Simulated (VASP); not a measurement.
Data:

```
CELL_PARAMETERS angstrom
      6.15794     0.00000     0.00000
     -3.07897     5.33294     0.00000
      0.00000     0.00000     5.67333
ATOMIC_POSITIONS crystal
  Cl 0.30529 0.00000 0.25000
  Cl 0.30529 0.30529 0.75000
  Cl 0.00000 0.30529 0.25000
  Cl 0.69471 0.00000 0.75000
  Cl 0.69471 0.69471 0.25000
  Cl 0.00000 0.69471 0.75000
  Ru 0.00000 0.00000 0.00000
  Ru 0.00000 0.00000 0.50000
```

All values below come from r2SCAN meta-GGA, VASP's PBE PAW potentials (set 64) (plane waves; VASP). Run with 400 eV cut-off, 7×7×6 Γ-centred mesh, tetrahedra with Blöchl corrections, potentials Cl Ru_pv. The run was not spin-polarised, so Ru carries no moment; magnetic states weren't tried.

The cores are frozen, which limits the accuracy of field gradients.

### Question
Give the principal components of the electric field gradient (V/Å²) and the asymmetry η at each nucleus. Order the components as |Vzz| ≥ |Vxx| ≥ |Vyy|, with η = (Vyy − Vxx)/Vzz.

### Answer

```tsv
atom	Vxx	Vyy	Vzz	η
Cl1	103.2	77.1	-180.3	0.14
Cl2	103.2	77.1	-180.3	0.14
Cl3	103.2	77.1	-180.3	0.14
Cl4	103.2	77.1	-180.3	0.14
Cl5	103.2	77.1	-180.3	0.14
Cl6	103.2	77.1	-180.3	0.14
Ru7	-42.1	-42.1	84.3	0.00
Ru8	-42.1	-42.1	84.3	0.00
```

The structure comes from a measured RuCl3 entry (P6_3/mcm) of the Crystallography Open Database, whose conditions weren't checked. It was relaxed first.
